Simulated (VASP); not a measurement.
A convergence study with VASP on Ni$_{3}$Fe (L1_2): one setting is varied, all else stays as given below, so the limit is that of these other settings.

```
CELL_PARAMETERS angstrom
      3.55000     0.00000     0.00000
      0.00000     3.55000     0.00000
      0.00000     0.00000     3.55000
ATOMIC_POSITIONS crystal
  Fe 0.00000 0.00000 0.00000
  Ni 0.00000 0.50000 0.50000
  Ni 0.50000 0.00000 0.50000
  Ni 0.50000 0.50000 0.00000
```
Starting moments (μB, in the order of the record's atoms Fe Ni Ni Ni): 3.0 0.7 0.7 0.7.

Level of theory: PBE GGA, VASP's PBE PAW potentials (set 64) (plane waves; VASP). The tightest run used: 550 eV cut-off, 14×14×14 Monkhorst-Pack mesh, first-order Methfessel-Paxton smearing of 0.10 eV, potentials Fe Ni.

```csv
setting,E (eV/atom),pressure (GPa),moment (μB),irreducible k-points
1×1×1 mesh,-4.3961,35.26,7.255,1
2×2×2 mesh,-6.3482,-4.26,4.000,1
3×3×3 mesh,-6.2776,-2.00,4.444,4
4×4×4 mesh,-6.2692,-1.47,4.750,4
5×5×5 mesh,-6.2584,-0.92,4.864,10
```

Question: These are the cheaper rows. Estimate the results at 14×14×14 mesh, and how far the last row shown lies from them.

Answer: 
```
quantity        tightest run  last row shown is off by
--------------  ------------  ------------------------
E (eV/atom)          -6.2492                   -0.0091
pressure (GPa)         -1.11                      0.19
moment (μB)            4.798                     0.066
```

The compound is Ni3Fe in the L1_2 structure. The cell was not relaxed at this level.
